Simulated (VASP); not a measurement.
Here is a VASP 6.6.1 calculation.

File POSCAR:

```
MgSnSb2
1.0
    4.4032008760      0.0000000000      0.0000000000
   -2.2016004380      3.8132838166      0.0000000000
    0.0000000000      0.0000000000      7.1587060615
Mg Sn Sb
1 1 2
Direct
    0.3333333333      0.6666666667     -0.0308137951
    0.6666666667      0.3333333333      0.5251765427
    0.3333333333      0.6666666667      0.3562025838
    0.6666666667      0.3333333333      0.8994346685
```

INCAR.step1

```
SYSTEM = MgSnSb2
PREC = Accurate
ENCUT = 520
ISMEAR = -1
SIGMA = 0.02
LREAL = .False.
LASPH = .True.
NELM = 100
NBANDS = 21
GGA = PE
ALGO = Normal
EDIFF = 1E-4
LWAVE = .True.
LCHARG = .False.
```

INCAR.step2

```
SYSTEM = MgSnSb2
PREC = Accurate
ENCUT = 520
EDIFF = 1E-7
ISMEAR = -1
SIGMA = 0.02
LREAL = .False.
LASPH = .True.
NELM = 100
ALGO = Normal
ISIF = 2
LWAVE = .False.
LCHARG = .False.
METAGGA = R2SCAN
LMIXTAU = .True.
NBANDS = 21
ISTART = 1
```

The input KPOINTS:

```
regular mesh
0
Gamma
  6 6 4
  0 0 0
```

Potentials or basis: VASP PAW PBE potentials, release 64 (Mg, Sn_d, Sb).

Launch:

```console
$ cat potpaw_PBE.64/Mg/POTCAR potpaw_PBE.64/Sn_d/POTCAR potpaw_PBE.64/Sb/POTCAR > POTCAR
$ cp INCAR.step1 INCAR
$ mpirun -np 1 vasp_std > vasp.out
$ cp INCAR.step2 INCAR
$ mpirun -np 1 vasp_std > vasp.out
```

**Question.** Estimate the pressure.

**Answer.** 7.8 GPa.

**Question.** Estimate the largest force.

**Answer.** 0.041 eV/Å.

Stress tensor (GPa, compression positive):
```
8.22 0.00 0.00
0.00 8.22 0.00
0.00 0.00 7.08
```

Caveat: the PAW data sets were made with another functional, which shifts forces and pressure a little. The run has no spin-orbit coupling, so splittings on Sb are missing.

Cost: the r2SCAN single point behind this (4 atoms in its input) took 3.1 min (wall time) on one MPI rank of Intel Xeon Platinum 8375C (Ice Lake). The host was shared with other jobs.
